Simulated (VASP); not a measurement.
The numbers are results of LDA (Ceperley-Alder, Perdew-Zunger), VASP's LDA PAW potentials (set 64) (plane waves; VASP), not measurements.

VASP ran on this input.

**INCAR**
```
SYSTEM = Cu3Au
PREC = Accurate
ENCUT = 500
EDIFF = 1E-6
NELM = 100
ALGO = Normal
LREAL = .FALSE.
LASPH = .TRUE.
ISMEAR = 1
SIGMA = 0.1
LMAXMIX = 6
LWAVE = .FALSE.
LCHARG = .FALSE.
IBRION = 2
ISIF = 3
NSW = 40
EDIFFG = -0.02
PSTRESS = 300
```

KPOINTS:
```
Automatic mesh
0
gamma
  9 9 9
0 0 0
```

### POSCAR
```
Cu3Au
1.0
  3.5361962365   0.0000000000   0.0000000000
  0.0000000000   3.5361962365   0.0000000000
  0.0000000000   0.0000000000   3.5361962365
Cu Au
3 1
Direct
  0.0000000000   0.5000000000   0.5000000000
  0.5000000000   0.0000000000   0.5000000000
  0.5000000000   0.5000000000   0.0000000000
  0.0000000000   0.0000000000   0.0000000000
```

POTCAR, in this order: Cu Au (LDA.64 set). Program: vasp_std.

The run wrote:

OSZICAR:
```
       N       E                     dE             d eps       ncg     rms          rms(c)
DAV:   1     0.345099563995E+03    0.34510E+03   -0.20380E+04  2004   0.284E+03
DAV:   2     0.100415143118E+02   -0.33506E+03   -0.32550E+03  1820   0.445E+02
DAV:   3    -0.204915710995E+02   -0.30533E+02   -0.29417E+02  2066   0.180E+02
DAV:   4    -0.213565166678E+02   -0.86495E+00   -0.86027E+00  2514   0.350E+01
DAV:   5    -0.213702398497E+02   -0.13723E-01   -0.13719E-01  2726   0.333E+00    0.206E+01
DAV:   6    -0.191913070464E+02    0.21789E+01   -0.23768E+01  1988   0.118E+02    0.741E+00
DAV:   7    -0.184143417669E+02    0.77697E+00   -0.64927E+00  2220   0.850E+01    0.724E+00
DAV:   8    -0.183313584472E+02    0.82983E-01   -0.43453E-01  2742   0.125E+01    0.402E+00
DAV:   9    -0.183125600469E+02    0.18798E-01   -0.25277E-01  2854   0.128E+01    0.173E+00
DAV:  10    -0.182961990051E+02    0.16361E-01   -0.93443E-02  2944   0.810E+00    0.205E-01
DAV:  11    -0.182965813601E+02   -0.38235E-03   -0.62129E-03  2604   0.950E-01    0.163E-01
DAV:  12    -0.182964745632E+02    0.10680E-03   -0.49241E-04  2888   0.347E-01    0.188E-02
DAV:  13    -0.182964760043E+02   -0.14411E-05   -0.53766E-05  2076   0.853E-02    0.126E-02
DAV:  14    -0.182964763026E+02   -0.29827E-06   -0.16442E-06  1118   0.345E-02
   1 F= -.10016678E+02 E0= -.10016319E+02  d E =-.100167E+02
```

### OUTCAR
```
------------------------ aborting loop because EDIFF is reached ----------------------------------------
  FORCE on cell =-STRESS in cart. coord.  units (eV):
  Direction    XX          YY          ZZ          XY          YZ          ZX
  --------------------------------------------------------------------------------------
  Total        8.2678718      8.2678718      8.2678718     -0.0000000     -0.0000000     -0.0000000
  in kB      299.5678799    299.5678799    299.5678799     -0.0000000     -0.0000000     -0.0000000
  external PRESSURE =      -0.4321201 kB  Pullay stress =     300.0000000 kB
  volume of cell :       44.22
      direct lattice vectors                 reciprocal lattice vectors
     3.536196236  0.000000000  0.000000000     0.282789736  0.000000000  0.000000000
     0.000000000  3.536196236  0.000000000     0.000000000  0.282789736  0.000000000
     0.000000000  0.000000000  3.536196236     0.000000000  0.000000000  0.282789736
  FREE ENERGIE OF THE ION-ELECTRON SYSTEM (eV)
  ---------------------------------------------------
  free  energy   TOTEN  =       -18.2964763026 eV

  energy  without entropy=      -18.2953985966  energy(sigma->0) =      -18.29611707
  enthalpy is  TOTEN    =       -10.0166782343 eV   P V=        8.2797980684

 reached required accuracy - stopping structural energy minimisation
```
(Selected blocks of OUTCAR.)

**OUTCAR**
```
 val. band max:       10.7725282914   @ k =   0.4444   0.4444   0.0000

 cond. band min:      10.8375155513   @ k =   0.3333   0.3333   0.2222


 Fermi energy:        10.8046758032

 k-point     1 :       0.0000    0.0000    0.0000
  band No.  band energies     occupation
      1      -0.5391      2.00000
      2       2.8552      2.00000
      3       2.8552      2.00000
      4       3.9017      2.00000
      5       3.9017      2.00000
      6       3.9017      2.00000
      7       4.9931      2.00000
      8       6.8760      2.00000
      9       6.8760      2.00000
     10       6.8760      2.00000
     11       8.0365      2.00000
     12       8.0365      2.00000
     13       8.7469      2.00000
     14       8.9126      2.00000
     15       8.9126      2.00000
     16       8.9406      2.00000
     17       8.9406      2.00000
     18       8.9406      2.00000
     19       9.2834      2.00000
     20       9.2834      2.00000
     21       9.2834      2.00000
     22      11.7084     -0.00000
     23      11.7084     -0.00000
     24      11.7084     -0.00000
     25      17.9435      0.00000
     26      19.8420      0.00000

 k-point     2 :       0.1111    0.0000    0.0000
  band No.  band energies     occupation
      1      -0.3680      2.00000
      2       2.9268      2.00000
      3       2.9517      2.00000
      4       3.9436      2.00000
      5       3.9549      2.00000
      6       3.9549      2.00000
      7       5.0414      2.00000
      8       6.8187      2.00000
      9       6.9161      2.00000
     10       6.9161      2.00000
     11       7.9720      2.00000
     12       8.0599      2.00000
     13       8.6464      2.00000
     14       8.6464      2.00000
     15       8.6918      2.00000
     16       8.8216      2.00000
     17       8.8581      2.00000
     18       8.9407      2.00000
     19       9.0190      2.00000
     20       9.0190      2.00000
     21       9.2822      2.00000
     22      10.8993     -0.03736
...
```

Unless said otherwise, spin-orbit coupling is left out, though it shifts the bands of the heavy elements here.

The compound is Cu3Au in the L1_2 structure. It was relaxed first under an external pressure of 30 GPa.
